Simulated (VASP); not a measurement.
Calculation: PBE GGA, VASP's PBE PAW potentials (set 64) (plane waves; VASP).

Input for VASP

**KPOINTS**
```
kpoints
0
G
  1 1 1
0 0 0
```

POSCAR:
```
Ga108As108
1.0
 17.2833156318   0.0000000000   0.0000000000
  0.0000000000  17.2833156318   0.0000000000
  0.0000000000   0.0000000000  17.2833156318
Ga As
108 108
Cart
 11.5222161823   0.0000000000   0.0000000000
 14.4027572654   2.8805583664   0.0000000000
 14.4027572654   0.0000000000   2.8805583664
  5.7610994495   0.0000000000   0.0000000000
  8.6416578159   2.8805583664   0.0000000000
 11.5222161823   5.7610994495   0.0000000000
 14.4027572654   8.6416578159   0.0000000000
  8.6416578159   0.0000000000   2.8805583664
 11.5222161823   2.8805583664   2.8805583664
 14.4027572654   5.7610994495   2.8805583664
 11.5222161823   0.0000000000   5.7610994495
 14.4027572654   2.8805583664   5.7610994495
 14.4027572654   0.0000000000   8.6416578159
  0.0000000000   0.0000000000   0.0000000000
  2.8805583664   2.8805583664   0.0000000000
  5.7610994495   5.7610994495   0.0000000000
  8.6416578159   8.6416578159   0.0000000000
 11.5222161823  11.5222161823   0.0000000000
 14.4027572654  14.4027572654   0.0000000000
  2.8805583664   0.0000000000   2.8805583664
  5.7610994495   2.8805583664   2.8805583664
  8.6416578159   5.7610994495   2.8805583664
 11.5222161823   8.6416578159   2.8805583664
 14.4027572654  11.5222161823   2.8805583664
  5.7610994495   0.0000000000   5.7610994495
  8.6416578159   2.8805583664   5.7610994495
 11.5222161823   5.7610994495   5.7610994495
 14.4027572654   8.6416578159   5.7610994495
  8.6416578159   0.0000000000   8.6416578159
 11.5222161823   2.8805583664   8.6416578159
 14.4027572654   5.7610994495   8.6416578159
 11.5222161823   0.0000000000  11.5222161823
 14.4027572654   2.8805583664  11.5222161823
 14.4027572654   0.0000000000  14.4027572654
  0.0000000000   5.7610994495   0.0000000000
  2.8805583664   8.6416578159   0.0000000000
  5.7610994495  11.5222161823   0.0000000000
  8.6416578159  14.4027572654   0.0000000000
  0.0000000000   2.8805583664   2.8805583664
  2.8805583664   5.7610994495   2.8805583664
  5.7610994495   8.6416578159   2.8805583664
  8.6416578159  11.5222161823   2.8805583664
 11.5222161823  14.4027572654   2.8805583664
  0.0000000000   0.0000000000   5.7610994495
  2.8805583664   2.8805583664   5.7610994495
  5.7610994495   5.7610994495   5.7610994495
  8.6416578159   8.6416578159   5.7610994495
 11.5222161823  11.5222161823   5.7610994495
 14.4027572654  14.4027572654   5.7610994495
  2.8805583664   0.0000000000   8.6416578159
  5.7610994495   2.8805583664   8.6416578159
  8.6416578159   5.7610994495   8.6416578159
 11.5222161823   8.6416578159   8.6416578159
 14.4027572654  11.5222161823   8.6416578159
  5.7610994495   0.0000000000  11.5222161823
  8.6416578159   2.8805583664  11.5222161823
 11.5222161823   5.7610994495  11.5222161823
 14.4027572654   8.6416578159  11.5222161823
  8.6416578159   0.0000000000  14.4027572654
 11.5222161823   2.8805583664  14.4027572654
 14.4027572654   5.7610994495  14.4027572654
  0.0000000000  11.5222161823   0.0000000000
  2.8805583664  14.4027572654   0.0000000000
  0.0000000000   8.6416578159   2.8805583664
  2.8805583664  11.5222161823   2.8805583664
  5.7610994495  14.4027572654   2.8805583664
  0.0000000000   5.7610994495   5.7610994495
  2.8805583664   8.6416578159   5.7610994495
  5.7610994495  11.5222161823   5.7610994495
  8.6416578159  14.4027572654   5.7610994495
  0.0000000000   2.8805583664   8.6416578159
  2.8805583664   5.7610994495   8.6416578159
  5.7610994495   8.6416578159   8.6416578159
  8.6416578159  11.5222161823   8.6416578159
 11.5222161823  14.4027572654   8.6416578159
  0.0000000000   0.0000000000  11.5222161823
  2.8805583664   2.8805583664  11.5222161823
  5.7610994495   5.7610994495  11.5222161823
  8.6416578159   8.6416578159  11.5222161823
 11.5222161823  11.5222161823  11.5222161823
 14.4027572654  14.4027572654  11.5222161823
  2.8805583664   0.0000000000  14.4027572654
  5.7610994495   2.8805583664  14.4027572654
  8.6416578159   5.7610994495  14.4027572654
 11.5222161823   8.6416578159  14.4027572654
 14.4027572654  11.5222161823  14.4027572654
  0.0000000000  14.4027572654   2.8805583664
  0.0000000000  11.5222161823   5.7610994495
  2.8805583664  14.4027572654   5.7610994495
  0.0000000000   8.6416578159   8.6416578159
  2.8805583664  11.5222161823   8.6416578159
  5.7610994495  14.4027572654   8.6416578159
  0.0000000000   5.7610994495  11.5222161823
  2.8805583664   8.6416578159  11.5222161823
  5.7610994495  11.5222161823  11.5222161823
  8.6416578159  14.4027572654  11.5222161823
  0.0000000000   2.8805583664  14.4027572654
  2.8805583664   5.7610994495  14.4027572654
  5.7610994495   8.6416578159  14.4027572654
  8.6416578159  11.5222161823  14.4027572654
 11.5222161823  14.4027572654  14.4027572654
  0.0000000000  14.4027572654   8.6416578159
  0.0000000000  11.5222161823  11.5222161823
  2.8805583664  14.4027572654  11.5222161823
  0.0000000000   8.6416578159  14.4027572654
  2.8805583664  11.5222161823  14.4027572654
  5.7610994495  14.4027572654  14.4027572654
  0.0000000000  14.4027572654  14.4027572654
 12.9624867239   1.4402705415   1.4402705415
 15.8430450903   4.3208289080   1.4402705415
 15.8430450903   1.4402705415   4.3208289080
  7.2013872744   1.4402705415   1.4402705415
 10.0819283574   4.3208289080   1.4402705415
 12.9624867239   7.2013872744   1.4402705415
 15.8430450903  10.0819283574   1.4402705415
 10.0819283574   1.4402705415   4.3208289080
 12.9624867239   4.3208289080   4.3208289080
 15.8430450903   7.2013872744   4.3208289080
 12.9624867239   1.4402705415   7.2013872744
 15.8430450903   4.3208289080   7.2013872744
 15.8430450903   1.4402705415  10.0819283574
  1.4402705415   1.4402705415   1.4402705415
  4.3208289080   4.3208289080   1.4402705415
  7.2013872744   7.2013872744   1.4402705415
 10.0819283574  10.0819283574   1.4402705415
 12.9624867239  12.9624867239   1.4402705415
 15.8430450903  15.8430450903   1.4402705415
  4.3208289080   1.4402705415   4.3208289080
  7.2013872744   4.3208289080   4.3208289080
 10.0819283574   7.2013872744   4.3208289080
 12.9624867239  10.0819283574   4.3208289080
 15.8430450903  12.9624867239   4.3208289080
  7.2013872744   1.4402705415   7.2013872744
 10.0819283574   4.3208289080   7.2013872744
 12.9624867239   7.2013872744   7.2013872744
 15.8430450903  10.0819283574   7.2013872744
 10.0819283574   1.4402705415  10.0819283574
 12.9624867239   4.3208289080  10.0819283574
 15.8430450903   7.2013872744  10.0819283574
 12.9624867239   1.4402705415  12.9624867239
 15.8430450903   4.3208289080  12.9624867239
 15.8430450903   1.4402705415  15.8430450903
  1.4402705415   7.2013872744   1.4402705415
  4.3208289080  10.0819283574   1.4402705415
  7.2013872744  12.9624867239   1.4402705415
 10.0819283574  15.8430450903   1.4402705415
  1.4402705415   4.3208289080   4.3208289080
  4.3208289080   7.2013872744   4.3208289080
  7.2013872744  10.0819283574   4.3208289080
 10.0819283574  12.9624867239   4.3208289080
 12.9624867239  15.8430450903   4.3208289080
  1.4402705415   1.4402705415   7.2013872744
  4.3208289080   4.3208289080   7.2013872744
  7.2013872744   7.2013872744   7.2013872744
 10.0819283574  10.0819283574   7.2013872744
 12.9624867239  12.9624867239   7.2013872744
 15.8430450903  15.8430450903   7.2013872744
  4.3208289080   1.4402705415  10.0819283574
  7.2013872744   4.3208289080  10.0819283574
 10.0819283574   7.2013872744  10.0819283574
 12.9624867239  10.0819283574  10.0819283574
 15.8430450903  12.9624867239  10.0819283574
  7.2013872744   1.4402705415  12.9624867239
 10.0819283574   4.3208289080  12.9624867239
 12.9624867239   7.2013872744  12.9624867239
 15.8430450903  10.0819283574  12.9624867239
 10.0819283574   1.4402705415  15.8430450903
 12.9624867239   4.3208289080  15.8430450903
 15.8430450903   7.2013872744  15.8430450903
  1.4402705415  12.9624867239   1.4402705415
  4.3208289080  15.8430450903   1.4402705415
  1.4402705415  10.0819283574   4.3208289080
  4.3208289080  12.9624867239   4.3208289080
  7.2013872744  15.8430450903   4.3208289080
  1.4402705415   7.2013872744   7.2013872744
  4.3208289080  10.0819283574   7.2013872744
  7.2013872744  12.9624867239   7.2013872744
 10.0819283574  15.8430450903   7.2013872744
  1.4402705415   4.3208289080  10.0819283574
  4.3208289080   7.2013872744  10.0819283574
  7.2013872744  10.0819283574  10.0819283574
 10.0819283574  12.9624867239  10.0819283574
 12.9624867239  15.8430450903  10.0819283574
  1.4402705415   1.4402705415  12.9624867239
  4.3208289080   4.3208289080  12.9624867239
  7.2013872744   7.2013872744  12.9624867239
 10.0819283574  10.0819283574  12.9624867239
 12.9624867239  12.9624867239  12.9624867239
 15.8430450903  15.8430450903  12.9624867239
  4.3208289080   1.4402705415  15.8430450903
  7.2013872744   4.3208289080  15.8430450903
 10.0819283574   7.2013872744  15.8430450903
 12.9624867239  10.0819283574  15.8430450903
 15.8430450903  12.9624867239  15.8430450903
  1.4402705415  15.8430450903   4.3208289080
  1.4402705415  12.9624867239   7.2013872744
  4.3208289080  15.8430450903   7.2013872744
  1.4402705415  10.0819283574  10.0819283574
  4.3208289080  12.9624867239  10.0819283574
  7.2013872744  15.8430450903  10.0819283574
  1.4402705415   7.2013872744  12.9624867239
  4.3208289080  10.0819283574  12.9624867239
  7.2013872744  12.9624867239  12.9624867239
 10.0819283574  15.8430450903  12.9624867239
  1.4402705415   4.3208289080  15.8430450903
  4.3208289080   7.2013872744  15.8430450903
  7.2013872744  10.0819283574  15.8430450903
 10.0819283574  12.9624867239  15.8430450903
 12.9624867239  15.8430450903  15.8430450903
  1.4402705415  15.8430450903  10.0819283574
  1.4402705415  12.9624867239  12.9624867239
  4.3208289080  15.8430450903  12.9624867239
  1.4402705415  10.0819283574  15.8430450903
  4.3208289080  12.9624867239  15.8430450903
  7.2013872744  15.8430450903  15.8430450903
  1.4402705415  15.8430450903  15.8430450903
```

INCAR:
```
SYSTEM = Ga108As108
PREC = Normal
ENCUT = 400
EDIFF = 1E-5
NELM = 100
ALGO = Fast
LREAL = Auto
LASPH = .TRUE.
ISMEAR = 0
SIGMA = 0.05
GGA = PE
LMAXMIX = 4
LWAVE = .TRUE.
LCHARG = .FALSE.
NELMIN = 4
SYMPREC = 1E-4
IBRION = 2
ISIF = 2
NSW = 50
EDIFFG = -0.03
```

POTCAR, in this order: Ga As (PBE.64 set). Program: vasp_gam.

What VASP printed:

### OSZICAR
```
       N       E                     dE             d eps       ncg     rms          rms(c)
DAV:   1     0.511899291724E+04    0.51190E+04   -0.31084E+05  1092   0.111E+03
DAV:   2    -0.224387094004E+03   -0.53434E+04   -0.50940E+04  1350   0.203E+02
DAV:   3    -0.887682134191E+03   -0.66330E+03   -0.65397E+03  1332   0.721E+01
DAV:   4    -0.908983494203E+03   -0.21301E+02   -0.21099E+02  1272   0.136E+01
DAV:   5    -0.909555337413E+03   -0.57184E+00   -0.57011E+00  1404   0.209E+00    0.374E+01
RMM:   6    -0.894590413398E+03    0.14965E+02   -0.21419E+01  1092   0.351E+00    0.219E+01
RMM:   7    -0.892430594249E+03    0.21598E+01   -0.33710E+01  1105   0.424E+00    0.480E+00
RMM:   8    -0.892092889058E+03    0.33771E+00   -0.65690E+00  1092   0.235E+00    0.192E+00
RMM:   9    -0.891884522999E+03    0.20837E+00   -0.59148E-01  1095   0.751E-01    0.455E-01
RMM:  10    -0.891926065679E+03   -0.41543E-01   -0.26686E-01  1096   0.402E-01    0.631E-01
RMM:  11    -0.891906040781E+03    0.20025E-01   -0.67728E-02  1103   0.232E-01    0.782E-02
RMM:  12    -0.891907963557E+03   -0.19228E-02   -0.18367E-02  1107   0.108E-01    0.169E-01
RMM:  13    -0.891907471204E+03    0.49235E-03   -0.12889E-03  1106   0.428E-02    0.113E-01
RMM:  14    -0.891906842618E+03    0.62859E-03   -0.24877E-03  1093   0.377E-02    0.270E-02
RMM:  15    -0.891906887486E+03   -0.44868E-04   -0.56186E-04  1159   0.184E-02    0.751E-03
RMM:  16    -0.891906894349E+03   -0.68626E-05   -0.41311E-05   799   0.654E-03
   1 F= -.89190689E+03 E0= -.89190222E+03  d E =-.891907E+03
```

OUTCAR:
```
------------------------ aborting loop because EDIFF is reached ----------------------------------------
  FORCE on cell =-STRESS in cart. coord.  units (eV):
  Direction    XX          YY          ZZ          XY          YZ          ZX
  --------------------------------------------------------------------------------------
  Total      -11.1223861    -11.1223861    -11.1223861      0.0000000     -0.0000000      0.0000000
  in kB       -3.4516549     -3.4516549     -3.4516549      0.0000000     -0.0000000      0.0000000
  external PRESSURE =      -3.4516549 kB  Pullay stress =       0.0000000 kB
  volume of cell :     5162.75
      direct lattice vectors                 reciprocal lattice vectors
    17.283315632  0.000000000  0.000000000     0.057859269  0.000000000  0.000000000
     0.000000000 17.283315632  0.000000000     0.000000000  0.057859269  0.000000000
     0.000000000  0.000000000 17.283315632     0.000000000  0.000000000  0.057859269
  FREE ENERGIE OF THE ION-ELECTRON SYSTEM (eV)
  ---------------------------------------------------
  free  energy   TOTEN  =      -891.9068943486 eV

  energy  without entropy=     -891.8975422290  energy(sigma->0) =     -891.90221829

 reached required accuracy - stopping structural energy minimisation
```
(Selected blocks of OUTCAR.)

The supercell is sampled at Γ alone, which is coarse: total energies, pressure and levels can be off, energies of defects by several tenths of an eV.

The cell is a supercell, built from GaAs (zinc blende).
